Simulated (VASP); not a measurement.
AgPt2, 9 atoms in the cell. The cell holds a slab with vacuum, 9 atoms: a = 2.775 Å, b = 2.775 Å, c = 35.124 Å, α = 90.00°, β = 90.00°, γ = 60.00°. The cell was built by a generator and needn't be a form met in nature.

| Item | Value |
| --- | --- |
| Program | VASP 6.6.1 |
| Task | single point |
| Functional | PBEsol |
| Potentials or basis | VASP PAW PBE potentials, release 64 (Pt, Ag) |
| Cutoff | 520 eV |
| k mesh | 18 × 18 × 1 |
| Occupations | gaussian, width 0.1 eV |
| Spin | no spin polarisation |
| Dipole correction | yes |
| Further INCAR settings | ALGO = Fast; EDIFF = 1e-06; NBANDS = 56 |

Potentials or basis: VASP PAW PBE potentials, release 64 (Pt, Ag).

The run is started by

```sh
$ cat potpaw_PBE.64/Pt/POTCAR potpaw_PBE.64/Ag/POTCAR > POTCAR
$ mpirun -np 1 vasp_std > vasp.out
```

Hardware: 1 thread of Intel(R) Xeon(R) Platinum 8488C (Sapphire Rapids) (shared host).

Problem. Estimate the wall time of this run.

Solution. It took 44 min on 1 thread of Intel(R) Xeon(R) Platinum 8488C (Sapphire Rapids), on a shared host, peak memory 0.65 GiB. Counts: scf iterations 70, k points 37.
